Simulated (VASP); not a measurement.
Calculation: PBE GGA, VASP's PBE PAW potentials (set 64) (plane waves; VASP).

VASP ran on this input.

### KPOINTS
```
k-points along high-symmetry lines
15
Line-mode
Reciprocal
  0.000000   0.000000   0.000000 ! GAMMA
  0.000000   0.500000   0.000000 ! X

  0.000000   0.500000   0.000000 ! X
  0.500000   0.500000   0.000000 ! M

  0.500000   0.500000   0.000000 ! M
  0.000000   0.000000   0.000000 ! GAMMA

  0.000000   0.000000   0.000000 ! GAMMA
  0.500000   0.500000   0.500000 ! R

  0.500000   0.500000   0.500000 ! R
  0.000000   0.500000   0.000000 ! X

  0.500000   0.500000   0.500000 ! R
  0.500000   0.500000   0.000000 ! M
```

**POSCAR**
```
CsH
1
    3.8434697825     0.0000000000    -0.0000000000
   -0.0000000000     3.8434697825    -0.0000000000
   -0.0000000000     0.0000000000     3.8434697825
Cs H
1 1
Direct
  0.0000000000   0.0000000000   0.0000000000
  0.5000000000   0.5000000000   0.5000000000
```

**INCAR**
```
# general
SYSTEM =CsH
PREC   =Accurate
ENCUT  =400
LREAL  =.FALSE.
LASPH  =.TRUE.
ICHARG =11

# electronic loop
EDIFF  =1E-6
NELM   =100
ALGO   =Normal
LMAXMIX=4

# smearing
ISMEAR =0
SIGMA  =0.05

# functional
GGA    =PE

# output
LWAVE  =.FALSE.
LCHARG =.FALSE.
```

POTCAR, in this order: Cs_sv H (PBE.64 set). Program: vasp_std. Read from the step before: CHGCAR.

What VASP printed:

OSZICAR:
```
       N       E                     dE             d eps       ncg     rms          rms(c)
DAV:   1     0.448289631780E+02    0.44829E+02   -0.38414E+03  1620   0.765E+02
DAV:   2    -0.180301409239E+01   -0.46632E+02   -0.44896E+02  2123   0.128E+02
DAV:   3    -0.439137141244E+01   -0.25884E+01   -0.25867E+01  1774   0.358E+01
DAV:   4    -0.440997761396E+01   -0.18606E-01   -0.18605E-01  2428   0.348E+00
DAV:   5    -0.441002186108E+01   -0.44247E-04   -0.44246E-04  1967   0.132E-01
DAV:   6    -0.441002209322E+01   -0.23215E-06   -0.23213E-06  2470   0.803E-03
   1 F= -.44100221E+01 E0= -.44100221E+01  d E =-.115500E-10
```

**OUTCAR**
```
 val. band max:        0.6374081002   @ k =   0.5000   0.5000   0.5000

 cond. band min:       3.2302071348   @ k =   0.0000   0.5000   0.0000



 k-point     1 :       0.0000    0.0000    0.0000
  band No.  band energies     occupation
      1     -21.2155      2.00000
      2      -7.3312      2.00000
      3      -7.3312      2.00000
      4      -7.3312      2.00000
      5      -1.3298      2.00000
      6       3.9802      0.00000
      7       3.9802      0.00000
      8       7.6259      0.00000
      9       9.8994      0.00000

 k-point     2 :       0.0000    0.0357    0.0000
  band No.  band energies     occupation
      1     -21.2137      2.00000
      2      -7.3536      2.00000
      3      -7.3294      2.00000
      4      -7.3294      2.00000
      5      -1.3098      2.00000
      6       3.9878      0.00000
      7       4.0086      0.00000
      8       7.5840      0.00000
      9       9.7533      0.00000

 k-point     3 :       0.0000    0.0714    0.0000
  band No.  band energies     occupation
      1     -21.2085      2.00000
      2      -7.4188      2.00000
      3      -7.3242      2.00000
      4      -7.3242      2.00000
      5      -1.2514      2.00000
      6       4.0106      0.00000
      7       4.0893      0.00000
      8       7.4716      0.00000
      9       9.4236      0.00000

 k-point     4 :       0.0000    0.1071    0.0000
  band No.  band energies     occupation
      1     -21.2001      2.00000
      2      -7.5208      2.00000
      3      -7.3158      2.00000
      4      -7.3158      2.00000
      5      -1.1586      2.00000
      6       4.0479      0.00000
      7       4.2079      0.00000
      8       7.3254      0.00000
      9       9.0586      0.00000

 k-point     5 :       0.0000    0.1429    0.0000
  band No.  band energies     occupation
      1     -21.1889      2.00000
      2      -7.6513      2.00000
      3      -7.3045      2.00000
      4      -7.3045      2.00000
...
```

The density is held fixed in this step, so its total energy and stress have no physical meaning. Unless said otherwise, spin-orbit coupling is left out, though it shifts the bands of the heavy elements here.

The structure comes from a computed database's CsH entry (Pm-3m); how it stands against other phases isn't given here. It was relaxed first.
